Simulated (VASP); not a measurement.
Data:

```
FeSr12Ti11O36
1.0
    7.89216     0.00000     0.00000
    0.00000     7.89216     0.00000
    0.00000     0.00000    11.83823
Sr Ti O Fe
12 11 36 1
Direct
  0.99448   0.00125   0.99299
  0.99434   0.00713   0.32690
  0.99501   0.00587   0.66210
  0.99489   0.50747   0.99327
  0.99735   0.50320   0.32883
  0.99644   0.50579   0.65979
  0.50255   0.00100   0.99274
  0.49586   0.00348   0.32500
  0.49787   0.00376   0.66387
  0.50223   0.50757   0.99300
  0.49276   0.50560   0.32597
  0.49605   0.50677   0.66194
  0.24447   0.26214   0.15245
  0.24123   0.26539   0.81842
  0.24272   0.76506   0.15597
  0.23791   0.77204   0.48978
  0.24208   0.76520   0.82105
  0.74317   0.26458   0.15652
  0.72832   0.26249   0.48954
  0.74307   0.26586   0.81992
  0.74271   0.76525   0.15549
  0.73822   0.76170   0.48866
  0.74285   0.76510   0.82013
  0.25273   0.99755   0.17951
  0.00447   0.24136   0.17832
  0.25124   0.24678   0.00140
  0.25899   0.00532   0.50598
  0.01763   0.24255   0.50709
  0.25369   0.24546   0.34903
  0.25451   0.99732   0.83797
  0.00378   0.23830   0.83868
  0.25238   0.24441   0.66718
  0.25285   0.49319   0.17811
  0.00377   0.73777   0.17260
  0.25218   0.74631   0.00135
  0.25869   0.48313   0.50644
  0.00568   0.73801   0.50678
  0.25365   0.74501   0.33779
  0.25454   0.49636   0.83652
  0.00317   0.73763   0.83952
  0.25370   0.74372   0.66495
  0.75375   0.99579   0.17513
  0.50037   0.24154   0.17848
  0.75081   0.24645   0.00319
  0.76546   0.99990   0.50752
  0.49434   0.24243   0.50845
  0.75176   0.24608   0.33818
  0.75337   0.99487   0.84219
  0.50276   0.23830   0.83752
  0.75565   0.24630   0.66667
  0.75359   0.49340   0.17478
  0.50175   0.73770   0.17243
  0.75221   0.74772   0.00143
  0.76267   0.49275   0.50713
  0.49838   0.73558   0.50698
  0.75236   0.74841   0.33506
  0.75334   0.49472   0.84192
  0.50235   0.73758   0.83978
  0.75230   0.74790   0.66646
  0.23822   0.26220   0.49235
```
Cell charge +1.
Starting moments (μB, in the order of the record's atoms Sr Sr Sr Sr Sr Sr Sr Sr Sr Sr Sr Sr Ti Ti Ti Ti Ti Ti Ti Ti Ti Ti Ti O O O O O O O O O O O O O O O O O O O O O O O O O O O O O O O O O O O O Fe): 0.0 0.0 0.0 0.0 0.0 0.0 0.0 0.0 0.0 0.0 0.0 0.0 0.0 0.0 0.0 0.0 0.0 0.0 0.0 0.0 0.0 0.0 0.0 0.0 0.0 0.0 0.0 0.0 0.0 0.0 0.0 0.0 0.0 0.0 0.0 0.0 0.0 0.0 0.0 0.0 0.0 0.0 0.0 0.0 0.0 0.0 0.0 0.0 0.0 0.0 0.0 0.0 0.0 0.0 0.0 0.0 0.0 0.0 0.0 3.0.

Computed with PBE GGA, VASP's PBE PAW potentials (set 64) (plane waves; VASP 6.6.1). Settings: PREC = Normal, LREAL = Auto, ISYM = 0, NELECT = 387.0, EDIFF = 1E-5, 400 eV cut-off, 1×1×1 Γ-centred mesh, Gaussian smearing of 0.050 eV, potentials Sr_sv Ti O Fe.

The cell is charged, with a uniform compensating background. The supercell is sampled at Γ alone, which is coarse: total energies, pressure and levels can be off, energies of defects by several tenths of an eV. Only the Fe atom was started with a moment, and other spin states were not tried in this run.

Q: The ions are relaxed. Which structure does the run end with?

A: 
```
FeSr12Ti11O36
1.0
    7.89216     0.00000     0.00000
    0.00000     7.89216     0.00000
    0.00000     0.00000    11.83823
Sr Ti O Fe
12 11 36 1
Direct
  0.98984   0.00795   0.99270
  0.99043   0.00874   0.32615
  0.99044   0.00933   0.66137
  0.99042   0.50973   0.99340
  0.99282   0.50680   0.32812
  0.99144   0.50926   0.65914
  0.49208   0.00797   0.99122
  0.49365   0.00633   0.32442
  0.49138   0.00886   0.66259
  0.49204   0.51032   0.99271
  0.49138   0.50912   0.32590
  0.49131   0.51018   0.66149
  0.23910   0.26070   0.15325
  0.23741   0.26287   0.82034
  0.23809   0.76242   0.15685
  0.23942   0.77268   0.49089
  0.23790   0.76199   0.82248
  0.73748   0.26167   0.15670
  0.72758   0.26117   0.49116
  0.73846   0.26256   0.82247
  0.73824   0.76180   0.15661
  0.73771   0.76266   0.49111
  0.73834   0.76212   0.82295
  0.25850   0.99727   0.17777
  0.00512   0.23804   0.17501
  0.25365   0.24667   0.00091
  0.25948   0.00348   0.50689
  0.02125   0.24108   0.50450
  0.25535   0.24673   0.34741
  0.26191   0.99544   0.83770
  0.00481   0.23611   0.83892
  0.25204   0.24794   0.66494
  0.25910   0.49356   0.17631
  0.00458   0.73570   0.17390
  0.25348   0.74924   0.00267
  0.25895   0.47948   0.50581
  0.00673   0.73720   0.50582
  0.25579   0.74656   0.33802
  0.26208   0.49492   0.83995
  0.00477   0.73644   0.83867
  0.25507   0.74335   0.66742
  0.76050   0.99557   0.17449
  0.50173   0.23793   0.17615
  0.75113   0.24681   0.00259
  0.76431   0.99847   0.50714
  0.49695   0.24131   0.50735
  0.75345   0.24518   0.33827
  0.76123   0.99548   0.84036
  0.50424   0.23607   0.83593
  0.75879   0.24671   0.66746
  0.76039   0.49440   0.17550
  0.50366   0.73625   0.17271
  0.75471   0.74652   0.00260
  0.76315   0.49398   0.50626
  0.50212   0.73562   0.50654
  0.75282   0.74824   0.33740
  0.76118   0.49509   0.84039
  0.50445   0.73690   0.83920
  0.75430   0.74681   0.66860
  0.24092   0.25973   0.49360
```
Cell charge +1. The cell ends with -3.00 μB (the overall sign is arbitrary in a collinear run), on the first 30 sites 0.00 0.00 0.00 0.00 0.00 0.00 0.00 0.00 0.00 0.00 0.00 0.00 0.01 0.00 0.00 0.01 0.00 0.00 0.01 0.00 0.00 0.00 0.00 0.00 -0.01 0.00 -0.03 -0.18 -0.19 0.00 μB.

Q: How much energy does the relaxation gain?

A: The energy (σ→0) changes by -5.3 meV/atom, in 24 ionic steps.

The cell is a supercell with a defect, built from SrTiO3 (cubic perovskite, the ideal cubic form; the compound is cubic at room temperature, and at low temperature its oxygen cages rotate, without ferroelectric order): Fe_Ti, charge +1. The host isn't cubic here, though: already at the start, the Ti ions sit off the centres of their oxygen cages, all in about the same direction, and the relaxed cell keeps this polar distortion. It isn't the real compound's low-temperature distortion, and its size may owe much to PBE, the fixed cell and the sampling at Γ alone. The energy gain therefore includes the host's distortion, not only the relaxation around Fe.
